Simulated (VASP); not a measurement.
**Shielding tensors and field gradients of HfO2**

Aim: NMR shielding tensors and field gradients of HfO2. The cell is of the fluorite type, one of the forms listed for this formula, which need not be the common one. The start is a cell from a database of measured crystal structures.

Program: VASP 6.6.1. Level of theory: PBE; plane waves and PAW (Hf_sv_GW, O), in the first sound run; inputs show where later runs differ. Results are calculated unless marked as measured.

## (1) The starting structure

Symmetry: Fm-3m, No. 225, cubic system. The conventional cell has a = 5.115 Å, b = 5.115 Å, c = 5.115 Å, α = 90.00°, β = 90.00°, γ = 90.00°. Nearest to Hf lie 8 O at 2.21 Å. Nearest to O lie 4 Hf at 2.21 Å. Farther neighbours and most contacts between anions are not listed.

As a file:

```xyz
3
Lattice="0.0000 2.5575 2.5575 2.5575 0.0000 2.5575 2.5575 2.5575 0.0000" Properties=species:S:1:pos:R:3 pbc="T T T"
Hf    0.0000    0.0000    0.0000
O     3.8363    3.8363    3.8363
O     1.2788    1.2788    1.2788
```

## (2) Ground state

The next steps need an insulator, so the gap is checked first.

File INCAR:

```
SYSTEM = HfO2
PREC = Accurate
ENCUT = 520
EDIFF = 1E-07
NELM = 100
ISMEAR = 0
SIGMA = 0.01
LREAL = .FALSE.
ALGO = Normal
GGA = PE
NBANDS = 18
LASPH = .TRUE.
LORBIT = 11
LWAVE = .FALSE.
LCHARG = .FALSE.
KPAR = 2
```

File POSCAR:

```
HfO2
1.0
    0.0000000000      2.5575000000      2.5575000000
    2.5575000000      0.0000000000      2.5575000000
    2.5575000000      2.5575000000      0.0000000000
Hf O
1 2
Direct
    0.0000000000      0.0000000000      0.0000000000
    0.7500000000      0.7500000000      0.7500000000
    0.2500000000      0.2500000000      0.2500000000
```

File KPOINTS:

```
Automatic mesh
0
Gamma
6 6 6
0 0 0
```

Potentials, in the order of the species: Hf_sv_GW and O (PBE family, release 64).

The run is started by

```
> mpirun -np 2 vasp_std
```

The log of the run:

```text
[banner, memory and clock lines left out]
running    2 mpi-ranks, on    1 nodes
 distrk:  each k-point on    1 cores,    2 groups
 distr:  one band on    1 cores,    1 groups

 POSCAR found type information on POSCAR HfO
 POSCAR found :  2 types and       3 ions
 LDA part: xc-table for (Slater+PW92), standard interpolation
 POSCAR, INCAR and KPOINTS ok, starting setup
 FFT: planning ... GRIDC
 FFT: planning ... GRID_SOFT
 FFT: planning ... GRID
 WAVECAR not read
 entering main loop
       N       E                     dE             d eps       ncg     rms          rms(c)
DAV:   1     0.145363858032E+03    0.14536E+03   -0.14535E+04   576   0.133E+03
DAV:   2    -0.335927669600E+02   -0.17896E+03   -0.17432E+03   724   0.313E+02
DAV:   3    -0.402905016863E+02   -0.66977E+01   -0.66782E+01   696   0.641E+01
DAV:   4    -0.403119803300E+02   -0.21479E-01   -0.21471E-01   780   0.423E+00
DAV:   5    -0.403120649628E+02   -0.84633E-04   -0.84631E-04   678   0.243E-01    0.570E+01
DAV:   6    -0.332017365791E+02    0.71103E+01   -0.26974E+01   602   0.353E+01    0.530E+01
DAV:   7    -0.330204752921E+02    0.18126E+00   -0.79296E-01   640   0.737E+00    0.582E+01
DAV:   8    -0.337200696346E+02   -0.69959E+00   -0.85168E-01   618   0.846E+00    0.160E+02
DAV:   9    -0.329477250426E+02    0.77234E+00   -0.18179E+00   596   0.126E+01    0.452E-01
DAV:  10    -0.329500772744E+02   -0.23522E-02   -0.19941E-02   690   0.120E+00    0.706E+00
DAV:  11    -0.329502077428E+02   -0.13047E-03   -0.95943E-04   688   0.259E-01    0.266E+00
DAV:  12    -0.329502279413E+02   -0.20199E-04   -0.15577E-04   676   0.867E-02    0.100E+00
DAV:  13    -0.329502438395E+02   -0.15898E-04   -0.28524E-05   616   0.328E-02    0.188E-01
DAV:  14    -0.329502442569E+02   -0.41744E-06   -0.67778E-06   684   0.161E-02    0.339E-02
DAV:  15    -0.329502443168E+02   -0.59928E-07   -0.30535E-07   638   0.402E-03
   1 F= -.32950244E+02 E0= -.32950244E+02  d E =-.284133E-53
```

Wall time 6.4 s (2 MPI ranks of Intel Xeon 6975P-C (Granite Rapids), shared host); peak memory 0.3 GiB.

The logs omit lines about the potential files and the build; timing stands in the text.

OUTCAR, selected parts (step 2):

```text
ion  position               nearest neighbor table
   1  0.000  0.000  0.000-   2 2.21   2 2.21   2 2.21   2 2.21   3 2.21   3 2.21   3 2.21   3 2.21

  LATTYP: Found a face centered cubic cell.
 ALAT       =     5.1150000000

 Subroutine GETGRP returns: Found 48 space group operations
 (whereof 48 operations were pure point group operations)

The static configuration has the point symmetry O_h .

 Found     16 irreducible k-points:

   k-points           NKPTS =     16   k-points in BZ     NKDIM =     16   number of bands    NBANDS=     18

   dimension x,y,z NGX =    28 NGY =   28 NGZ =   28
   dimension x,y,z NGXF=    56 NGYF=   56 NGZF=   56

   ENCUT  =  520.0 eV  38.22 Ry    6.18 a.u.   6.72  6.72  6.72*2*pi/ulx,y,z

   NELECT =      24.0000    total number of electrons

 k-points in reciprocal lattice and weights: Automatic mesh
   0.00000000  0.00000000  0.00000000       0.005
   0.16666667  0.00000000  0.00000000       0.037
   0.33333333  0.00000000  0.00000000       0.037
   0.50000000  0.00000000  0.00000000       0.019
   0.16666667  0.16666667  0.00000000       0.028
   0.33333333  0.16666667  0.00000000       0.111
   0.50000000  0.16666667  0.00000000       0.111
  -0.33333333  0.16666667  0.00000000       0.111
  -0.16666667  0.16666667  0.00000000       0.056
[...]
-0.33333333  0.33333333  0.16666667       0.111
  -0.33333333  0.50000000  0.16666667       0.056

 average (electrostatic) potential at core
       1 -84.5034       2 -67.1516       3 -67.1516

 E-fermi :   6.7867

 k-point     1 :       0.0000    0.0000    0.0000
  band No.  band energies     occupation
    ...
      8       1.4652      2.00000
      9       1.4652      2.00000
     10       6.0773      2.00000
     11       6.0773      2.00000
     12       6.0773      2.00000
     13      10.4804      0.00000
     14      10.4804      0.00000
     15      12.2714      0.00000
     16      16.7665      0.00000
     17      16.7665      0.00000
    ...

 k-point     2 :       0.1667    0.0000    0.0000
  band No.  band energies     occupation
    ...
      8       1.7170      2.00000
      9       2.1439      2.00000
     10       5.3298      2.00000
     11       5.6319      2.00000
     12       5.6319      2.00000
     13      10.9089      0.00000
     14      10.9089      0.00000
     15      13.2221      0.00000
     16      15.7778      0.00000
     17      16.3622      0.00000
    ...

 k-point     3 :       0.3333    0.0000    0.0000
  band No.  band energies     occupation
    ...
      8       2.2315      2.00000
      9       3.4252      2.00000
     10       4.1614      2.00000
     11       5.0361      2.00000
     12       5.0361      2.00000
     13      11.2550      0.00000
     14      11.2550      0.00000
     15      13.3578      0.00000
     16      15.8625      0.00000
     17      15.8625      0.00000
    ...

  Total       -0.7791514     -0.7791514     -0.7791514      0.0000000      0.0000000     -0.0000000
  in kB      -37.3126007    -37.3126007    -37.3126007      0.0000000      0.0000000     -0.0000000
  external PRESSURE =     -37.3126007 kB  Pullay stress =       0.0000000 kB

  energy-cutoff  :      520.00
  volume of cell :       33.46
      direct lattice vectors                 reciprocal lattice vectors
     0.000000000  2.557500000  2.557500000    -0.195503421  0.195503421  0.195503421
     2.557500000  0.000000000  2.557500000     0.195503421 -0.195503421  0.195503421
     2.557500000  2.557500000  0.000000000     0.195503421  0.195503421 -0.195503421

 POSITION                                       TOTAL-FORCE (eV/Angst)
 -----------------------------------------------------------------------------------
      0.00000      0.00000      0.00000        -0.000000      0.000000     -0.000000
      3.83625      3.83625      3.83625        -0.000000     -0.000000     -0.000000
      1.27875      1.27875      1.27875         0.000000      0.000000      0.000000
 -----------------------------------------------------------------------------------
    total drift:                                0.000000      0.000000      0.000000

  FREE ENERGIE OF THE ION-ELECTRON SYSTEM (eV)
  ---------------------------------------------------
  free  energy   TOTEN  =       -32.9502443168 eV

  energy  without entropy=      -32.9502443168  energy(sigma->0) =      -32.95024432

 total charge
# of ion       s       p       d       f       tot
--------------------------------------------------
    1        3.618   6.036   1.081   0.115  10.849
    2        1.560   3.538   0.000   0.000   5.098
    3        1.560   3.538   0.000   0.000   5.098
--------------------------------------------------
tot          6.739  13.112   1.081   0.115  21.046

[... 3 further parts left out ...]
```

The gap is read on the k-mesh alone, so it is an upper bound where the band edges lie off the mesh.

A gap read on the k-mesh alone can miss the band edges.

Numbers from this step:

* free energy (TOTEN): -32.95 eV
* Fermi energy: 6.787 eV
* pressure: -3.731 GPa
* gap on the k-mesh: 3.709 eV
* least direct gap on the k-mesh: 3.709 eV

The cell has a gap of 3.71 eV on this mesh and a pressure of -3.7 GPa, which holds the misfit of the given cell and coordinates with this functional, and any error of cutoff, mesh and data sets. Spin-orbit coupling is left out, which can shift or reorder these edges.

(Part 1 of 3 ends here.)

[Lines on the potential files, build, host, timing and source positions are cut from VASP's logs without a mark.]

[Logs are printed without paths, hosts, clocks, repeated set-up lines and the standing remarks that a program may print on its own settings, such as how far it seeks lower states.]

[Hosts, paths, dates, database ids (printed as entryN), source tags and the programs' standing remarks are cut or masked in the printed files.]
